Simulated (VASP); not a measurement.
Here is the system:

```
EuO
1.0
    0.00000     2.45502     2.45502
    2.45502     0.00000     2.45502
    2.45502     2.45502     0.00000
Eu O
1 1
Cartesian
  0.00000   0.00000   0.00000
  2.45502   2.45502   2.45502
```

All values below come from SCAN meta-GGA, VASP's PBE PAW potentials (set 64) (plane waves; VASP). Run with 520 eV cut-off, 8×8×8 Γ-centred mesh, Gaussian smearing of 0.050 eV, potentials Eu_2 O.

The 4f electrons are frozen in the core of the lanthanide potential, so 4f levels, which can set the real gap, and their magnetism are missing.

Predict the energy per atom (σ→0), band gap (on the k-mesh) with the smallest direct gap where there is one.

```
Quantity                                       Value
-----------------------------------  ---------------
band gap (on the k-mesh)                     3.02 eV
smallest direct gap (on the k-mesh)          3.02 eV
energy per atom (σ→0)                -27.744 eV/atom
```

The compound is EuO in the rock salt structure. It was relaxed first, which changed the volume by -13 %. The start is the result of an earlier pass.
